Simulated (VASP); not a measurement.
# BaTiO3 with rev-vdW-DF2: from relaxation to properties, part 4 of 5

Wanted: the relaxed cell of BaTiO3 and its properties. The start is a cell from a database of measured crystal structures.

VASP 6.6.1; rev-vdW-DF2; plane waves and PAW (Ba_sv, Ti_sv, O).

So far, gap on the k-mesh (eV): 2.30 in steps 2, 4 and 6. The relaxed cell has a = 5.696, c = 7.003 Å (conventional setting).

**7. Vibrations at Γ (rev-vdW-DF2)**

Zone-centre modes test whether the atoms sit at a minimum within this cell. IBRION = 6 takes the force constants from differences of forces between displaced cells, so the forces must be tight.

Input file INCAR:

```
SYSTEM = BaTiO3
PREC = Accurate
ENCUT = 520
EDIFF = 1E-08
NELM = 100
ISMEAR = 0
SIGMA = 0.05
LREAL = .FALSE.
ALGO = Normal
GGA = MK
AGGAC = 0
LUSE_VDW = .TRUE.
PARAM1 = 0.1234
PARAM2 = 0.711357
ZAB_VDW = -1.8867
LASPH = .TRUE.
NBANDS = 26
LORBIT = 11
LWAVE = .FALSE.
LCHARG = .FALSE.
KPAR = 4
IBRION = 6
NFREE = 2
POTIM = 0.015
ISIF = 2
NSW = 1
```

Input file POSCAR:

```
BaTiO3
1.0
    2.8479097729      1.6442414740      2.3343957981
   -2.8479097729      1.6442414740      2.3343957981
    0.0000000000     -3.2884829480      2.3343957981
Ba Ti O
1 1 3
Direct
    0.9978552474      0.9978552474      0.9978552474
    0.4851107147      0.4851107147      0.4851107147
    0.5094344501      0.5094344501      0.0173651377
    0.0173651377      0.5094344501      0.5094344501
    0.5094344501      0.0173651377      0.5094344501
```

Input file KPOINTS:

```
Automatic mesh
0
Gamma
6 6 6
0 0 0
```

The projector-augmented-wave data sets are Ba_sv, Ti_sv and O (PBE family, release 64).

Command:

```bash
$ mpirun -np 4 vasp_std
```

The log of the run:

```text
[... set-up lines as in an earlier step ...]
 entering main loop
       N       E                     dE             d eps       ncg     rms          rms(c)
[... 14 cycles as in an earlier step ...]
DAV:  15    -0.322283790268E+02   -0.84881E-06   -0.64470E-06  2110   0.257E-02    0.797E-03
DAV:  16    -0.322283783625E+02    0.66429E-06   -0.23299E-06  2112   0.166E-02    0.127E-03
DAV:  17    -0.322283783974E+02   -0.34911E-07   -0.16520E-07  2660   0.317E-03    0.706E-04
DAV:  18    -0.322283783870E+02    0.10433E-07   -0.17964E-08  1442   0.137E-03    0.341E-04
DAV:  19    -0.322283783792E+02    0.77753E-08   -0.39938E-09  1064   0.478E-04
   1 F= -.32228378E+02 E0= -.32228378E+02  d E =-.258214E-15
 Found     7 degrees of freedom:
 Finite differences POTIM= 0.01500 DOF=   7
 bond charge predicted
       N       E                     dE             d eps       ncg     rms          rms(c)
DAV:   1    -0.322270671442E+02    0.13112E-02   -0.35377E-01  5938   0.198E+00    0.115E-01
DAV:   2    -0.322276205534E+02   -0.55341E-03   -0.71681E-03  6694   0.383E-01    0.505E-02
DAV:   3    -0.322276558194E+02   -0.35266E-04   -0.32861E-04  8086   0.757E-02    0.235E-02
DAV:   4    -0.322276626438E+02   -0.68244E-05   -0.14574E-05  6508   0.292E-02    0.849E-03
DAV:   5    -0.322276641231E+02   -0.14793E-05   -0.22700E-06  7162   0.114E-02    0.310E-03
DAV:   6    -0.322276643662E+02   -0.24314E-06   -0.60439E-07  7602   0.573E-03    0.661E-04
DAV:   7    -0.322276643547E+02    0.11516E-07   -0.43507E-08  5432   0.173E-03    0.313E-04
DAV:   8    -0.322276643539E+02    0.81582E-09   -0.79450E-09  3562   0.834E-04
   2 F= -.32227664E+02 E0= -.32227664E+02  d E =-.477194E-12
[... from here on, the cycles between the ionic steps are left out ...]
   3 F= -.32227664E+02 E0= -.32227664E+02  d E =-.837826E-31
   4 F= -.32227707E+02 E0= -.32227707E+02  d E =-.312313E-29
   5 F= -.32227605E+02 E0= -.32227605E+02  d E =-.280536E-29
   6 F= -.32227669E+02 E0= -.32227669E+02  d E =-.512647E-29
   7 F= -.32227669E+02 E0= -.32227669E+02  d E =-.519863E-29
   8 F= -.32227309E+02 E0= -.32227309E+02  d E =-.907921E-28
   9 F= -.32227512E+02 E0= -.32227512E+02  d E =-.118466E-30
  10 F= -.32227748E+02 E0= -.32227748E+02  d E =-.179514E-29
  11 F= -.32227748E+02 E0= -.32227748E+02  d E =-.178696E-29
  12 F= -.32227349E+02 E0= -.32227349E+02  d E =-.234661E-28
  13 F= -.32227438E+02 E0= -.32227438E+02  d E =-.142162E-29
  14 F= -.32227638E+02 E0= -.32227638E+02  d E =-.733635E-30
 Finite differences progress:
  Degree of freedom:   7/  7
  Displacement:        1/  2
  Total:              13/ 14
 bond charge predicted
       N       E                     dE             d eps       ncg     rms          rms(c)
DAV:   1    -0.322246532955E+02    0.29849E-02   -0.38739E+00  3540   0.108E+01    0.218E-01
DAV:   2    -0.322280477595E+02   -0.33945E-02   -0.48186E-02  3934   0.138E+00    0.184E-01
DAV:   3    -0.322277188314E+02    0.32893E-03   -0.24176E-03  4860   0.336E-01    0.835E-02
DAV:   4    -0.322275910962E+02    0.12774E-03   -0.84284E-04  3992   0.221E-01    0.408E-02
DAV:   5    -0.322275888640E+02    0.22322E-05   -0.13458E-04  4000   0.982E-02    0.180E-02
DAV:   6    -0.322275886556E+02    0.20842E-06   -0.13336E-05  5286   0.312E-02    0.573E-03
DAV:   7    -0.322275884773E+02    0.17830E-06   -0.25960E-06  3960   0.116E-02    0.214E-03
DAV:   8    -0.322275884852E+02   -0.79881E-08   -0.36453E-07  4302   0.464E-03    0.925E-04
DAV:   9    -0.322275884847E+02    0.50477E-09   -0.36726E-08  3696   0.155E-03
  15 F= -.32227588E+02 E0= -.32227588E+02  d E =-.100057E-28
 Finite differences progress:
  Degree of freedom:   7/  7
  Displacement:        2/  2
  Total:              14/ 14
```

It took 9.9 min on 4 MPI ranks of Intel Xeon Platinum 8488C (Sapphire Rapids), shared host; peak memory 2.4 GiB; 37 min of CPU time.

Parts of OUTCAR (step 7):

```text
   NELECT =      40.0000    total number of electrons

 E-fermi :   3.8476

 k-point     1 :       0.0000    0.0000    0.0000
  band No.  band energies     occupation
    ...
     16       2.2091      2.00000
     17       2.4293      2.00000
     18       2.9459      2.00000
     19       3.0663      2.00000
     20       3.0757      2.00000
     21       5.7325      0.00000
     22       5.7396      0.00000
     23       5.8701      0.00000
     24       7.7368      0.00000
     25       7.7546      0.00000
    ...

Total vdW correction in eV:      6.2397019

  Total       -0.0267527     -0.0843749     -0.0543716      0.0000000      0.0315355      0.0000000
  in kB       -0.6535220     -2.0611341     -1.3282059      0.0000000      0.7703584      0.0000000
  external PRESSURE =      -1.3476207 kB  Pullay stress =       0.0000000 kB

 POSITION                                       TOTAL-FORCE (eV/Angst)
 -----------------------------------------------------------------------------------
      0.00000      0.00000      6.98817         0.000000      0.001004     -0.011427
      0.00000      0.00000      3.39732         0.000000     -0.009546     -0.034209
      0.00000      1.61816      2.40398         0.000000     -0.029321      0.103368
     -1.40137     -0.80908      2.41898        -0.017551      0.018932     -0.028866
      1.40137     -0.80908      2.41898         0.017551      0.018932     -0.028866
 -----------------------------------------------------------------------------------
    total drift:                               -0.000000      0.000658     -0.000111

  FREE ENERGIE OF THE ION-ELECTRON SYSTEM (eV)
  ---------------------------------------------------
  free  energy   TOTEN  =       -32.2275884847 eV

  energy  without entropy=      -32.2275884847  energy(sigma->0) =      -32.22758848

Total vdW correction in eV:      6.2396996

 Eigenvectors and eigenvalues of the dynamical matrix
 ----------------------------------------------------

   1 f  =   15.532390 THz    97.592882 2PiTHz  518.104747 cm-1    64.236773 meV
             X         Y         Z           dx          dy          dz
      0.000000  0.000000  6.988167     0.000000   -0.000000   -0.001611
      0.000000  0.000000  3.397321     0.000000    0.000000   -0.039215
      0.000000  1.618162  2.418980    -0.000000   -0.576428    0.023469
     -1.401369 -0.809081  2.418980     0.499201    0.288214    0.023469
      1.401369 -0.809081  2.418980    -0.499201    0.288214    0.023469

   2 f  =   14.076225 THz    88.443531 2PiTHz  469.532331 cm-1    58.214563 meV
             X         Y         Z           dx          dy          dz
      0.000000  0.000000  6.988167     0.005678   -0.000032    0.000000
      0.000000  0.000000  3.397321    -0.056971    0.000325    0.000000
      0.000000  1.618162  2.418980     0.450764    0.002250   -0.003150
     -1.401369 -0.809081  2.418980    -0.181277   -0.367479   -0.477057
      1.401369 -0.809081  2.418980    -0.185451    0.364750    0.480207

   3 f  =   14.076225 THz    88.443531 2PiTHz  469.532331 cm-1    58.214563 meV
             X         Y         Z           dx          dy          dz
      0.000000  0.000000  6.988167    -0.000032   -0.005678    0.000000
      0.000000  0.000000  3.397321     0.000325    0.056971    0.000000
      0.000000  1.618162  2.418980    -0.002569    0.394740   -0.552677
     -1.401369 -0.809081  2.418980     0.367159   -0.237301    0.279066
      1.401369 -0.809081  2.418980    -0.365069   -0.241475    0.273610

   4 f  =    9.075118 THz    57.020645 2PiTHz  302.713339 cm-1    37.531654 meV
             X         Y         Z           dx          dy          dz
      0.000000  0.000000  6.988167    -0.005925    0.000377    0.000000
      0.000000  0.000000  3.397321     0.012876   -0.000819   -0.000000
      0.000000  1.618162  2.418980    -0.392138   -0.024752   -0.038074
     -1.401369 -0.809081  2.418980     0.172405    0.350873   -0.499526
[...]
X         Y         Z           dx          dy          dz
      0.000000  0.000000  6.988167    -0.092002   -0.000002    0.000000
      0.000000  0.000000  3.397321     0.776575    0.000019   -0.000000
      0.000000  1.618162  2.418980    -0.320599   -0.000010    0.000001
     -1.401369 -0.809081  2.418980    -0.375445   -0.031673   -0.029676
      1.401369 -0.809081  2.418980    -0.375444    0.031657    0.029675

   9 f  =    6.656680 THz    41.825154 2PiTHz  222.042945 cm-1    27.529804 meV
             X         Y         Z           dx          dy          dz
      0.000000  0.000000  6.988167     0.000002   -0.092002   -0.000000
      0.000000  0.000000  3.397321    -0.000019    0.776575    0.000000
      0.000000  1.618162  2.418980     0.000008   -0.393726    0.034266
     -1.401369 -0.809081  2.418980    -0.031656   -0.338880   -0.017132
      1.401369 -0.809081  2.418980     0.031674   -0.338882   -0.017134

  10 f  =    5.265083 THz    33.081489 2PiTHz  175.624250 cm-1    21.774622 meV
             X         Y         Z           dx          dy          dz
      0.000000  0.000000  6.988167    -0.000000    0.000000    0.641104
      0.000000  0.000000  3.397321     0.000000   -0.000000   -0.513870
      0.000000  1.618162  2.418980     0.000000   -0.002343   -0.329093
     -1.401369 -0.809081  2.418980     0.002029    0.001171   -0.329093
      1.401369 -0.809081  2.418980    -0.002029    0.001171   -0.329093

  11 f  =    5.205618 THz    32.707862 2PiTHz  173.640723 cm-1    21.528696 meV
             X         Y         Z           dx          dy          dz
      0.000000  0.000000  6.988167     0.635098    0.000020    0.000000
      0.000000  0.000000  3.397321    -0.433915   -0.000013   -0.000000
      0.000000  1.618162  2.418980    -0.370829   -0.000011    0.000000
     -1.401369 -0.809081  2.418980    -0.367962    0.001643   -0.005327
      1.401369 -0.809081  2.418980    -0.367962   -0.001666    0.005326

  12 f  =    5.205618 THz    32.707862 2PiTHz  173.640723 cm-1    21.528696 meV
             X         Y         Z           dx          dy          dz
      0.000000  0.000000  6.988167    -0.000020    0.635098   -0.000000
      0.000000  0.000000  3.397321     0.000013   -0.433915    0.000000
      0.000000  1.618162  2.418980     0.000012   -0.367007    0.006151
     -1.401369 -0.809081  2.418980     0.001666   -0.369873   -0.003075
      1.401369 -0.809081  2.418980    -0.001643   -0.369873   -0.003075

  13 f/i=    0.009180 THz     0.057677 2PiTHz    0.306200 cm-1     0.037964 meV
             X         Y         Z           dx          dy          dz
      0.000000  0.000000  6.988167     0.000000   -0.000000   -0.767039
      0.000000  0.000000  3.397321     0.000000   -0.000000   -0.453319
      0.000000  1.618162  2.418980     0.000000    0.000321   -0.262141
     -1.401369 -0.809081  2.418980    -0.000278   -0.000161   -0.262141
      1.401369 -0.809081  2.418980     0.000278   -0.000161   -0.262141

  14 f/i=    0.009982 THz     0.062716 2PiTHz    0.332950 cm-1     0.041281 meV
             X         Y         Z           dx          dy          dz
      0.000000  0.000000  6.988167     0.678770   -0.356918    0.000000
      0.000000  0.000000  3.397321     0.400976   -0.210845    0.000000
      0.000000  1.618162  2.418980     0.232126   -0.122237    0.000200
     -1.401369 -0.809081  2.418980     0.232303   -0.121956    0.000230
      1.401369 -0.809081  2.418980     0.232458   -0.122250   -0.000430

  15 f/i=    0.009982 THz     0.062716 2PiTHz    0.332950 cm-1     0.041281 meV
             X         Y         Z           dx          dy          dz
      0.000000  0.000000  6.988167     0.356918    0.678770    0.000000
      0.000000  0.000000  3.397321     0.210845    0.400976    0.000000
      0.000000  1.618162  2.418980     0.122059    0.232465   -0.000381
     -1.401369 -0.809081  2.418980     0.122340    0.232288    0.000364
      1.401369 -0.809081  2.418980     0.122045    0.232133    0.000017

 ELASTIC MODULI CONTR FROM IONIC RELAXATION (kBar)
 Direction    XX          YY          ZZ          XY          YZ          ZX
 --------------------------------------------------------------------------------
 XX        -692.9121   -272.5894   -514.1673      0.0000   -334.4057      0.0000
 YY        -272.5894   -692.9121   -514.1673     -0.0000    334.4057     -0.0000
 ZZ        -514.1673   -514.1673   -662.6987      0.0000     -0.0000      0.0000
 XY           0.0000     -0.0000      0.0000   -210.1614      0.0000   -334.4057
 YZ        -334.4057    334.4057     -0.0000      0.0000   -577.3085      0.0000
 ZX           0.0000     -0.0000      0.0000   -334.4057      0.0000   -577.3083
 --------------------------------------------------------------------------------

[... 8 parts as in an earlier step ...]

[... 9 further parts left out ...]
```

CONTCAR:

```
BaTiO3
   1.00000000000000
     2.8479097729000000    1.6442414740000000    2.3343957981000001
    -2.8479097729000000    1.6442414740000000    2.3343957981000001
     0.0000000000000000   -3.2884829480000000    2.3343957981000001
  Ba              Ti              O
     1     1     3
Direct
     0.9978552473999969    0.9978552473999969    0.9978552473999969
     0.4851107146999993    0.4851107146999993    0.4851107146999993
     0.5072925682460041    0.5072925682460041    0.0152232558459988
     0.0173651376999970    0.5094344501000023    0.5094344501000023
     0.5094344501000023    0.0173651376999970    0.5094344501000023
```

The last energy, forces, stress and levels in OUTCAR belong to the last displaced cell, not to the cell of POSCAR.

Numbers from this step:

- bands: 26
- irreducible k-points: 32
- pressure of the cell: -0.01088 GPa
- largest force of the cell: 0.009588 eV/Å

Transverse limit, no LO-TO splitting. Modes at Γ, with each element's share of the kinetic energy:

```tsv
mode	frequency (cm⁻¹)	symmetry	Ba %	Ti %	O %
1	-0.3	acoustic	59	21	21
2	-0.3	acoustic	59	21	21
3	-0.3	acoustic	59	21	21
4	173.6	E	40	19	41
5	173.6	E	40	19	41
6	175.6	A1	41	26	32
7	222.0	E	1	60	39
8	222.0	E	1	60	39
9	276.8	A1	0	53	47
10	285.4	A2	0	0	100
11	302.7	E	0	0	100
12	302.7	E	0	0	100
13	469.5	E	0	0	100
14	469.5	E	0	0	100
15	518.1	A1	0	0	100
```

Displacements in mode 4 (173.6 cm⁻¹), the largest set to 1:
```
Ba1  0.00  0.59  0.00
Ti2  0.00 -0.68  0.00
O3   0.00 -0.99  0.02
O4   0.00 -1.00 -0.01
O5   0.00 -1.00 -0.01
```

Displacements in mode 15 (518.1 cm⁻¹), the largest set to 1:
```
Ba1  0.00  0.00  0.00
Ti2  0.00  0.00 -0.04
O3   0.00 -1.00  0.04
O4   0.87  0.50  0.04
O5  -0.87  0.50  0.04
```

The three acoustic modes lie within 0.3 cm⁻¹ of zero, and all others are real. By the characters of their eigenvectors the optical modes sort into (cm⁻¹) Raman active: E 174, A1 176, E 222, A1 277, E 303, E 470, A1 518; infrared active: E 174, A1 176, E 222, A1 277, E 303, E 470, A1 518; silent: A2 285.

[end of part 4 of 5]

[Lines on the potential files, build, host, timing and source positions are cut from VASP's logs without a mark.]

[Logs are printed without paths, hosts, clocks, repeated set-up lines and the standing remarks that a program may print on its own settings, such as how far it seeks lower states.]

[Hosts, paths, dates, database ids (printed as entryN), source tags and the programs' standing remarks are cut or masked in the printed files.]

[A measured line is paired with the nearest computed mode of its activity, which favours agreement.]

[In band tables of VASP the shares of atoms and orbitals are scaled to a sum of 1 inside the atoms' spheres.]
